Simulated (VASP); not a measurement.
CaF2 (fluorite): the LDA gap over mesh and path against the volume, with the cell scaled uniformly; LDA's own equilibrium is at 12.673 Å³/atom. VASP (PAW), 520 eV cut-off, 8×8×8 Γ-centred mesh, Gaussian smearing of 0.050 eV, potentials Ca_sv F.  Fit the value as a straight line in ln V.

```json
[
 {"V (Å³/atom)": "11.152", "LDA gap over mesh and path (eV)": "8.134"},
 {"V (Å³/atom)": "11.532", "LDA gap over mesh and path (eV)": "7.912"},
 {"V (Å³/atom)": "11.913", "LDA gap over mesh and path (eV)": "7.702"},
 {"V (Å³/atom)": "12.293", "LDA gap over mesh and path (eV)": "7.503"},
 {"V (Å³/atom)": "12.673", "LDA gap over mesh and path (eV)": "7.314"},
 {"V (Å³/atom)": "13.053", "LDA gap over mesh and path (eV)": "7.136"}
]
```

Fit the rows as the text says and predict the value at 13.433.

The slope against ln V is -6.34 eV, the volume deformation potential of this gap. The line misses the rows by up to 0.008 and gives 6.946 at 13.433. The run gave 6.966, +0.020 from the line.

Left out are failed runs and those whose mesh is unfit for this quantity.

The compound is CaF2 in the fluorite structure.
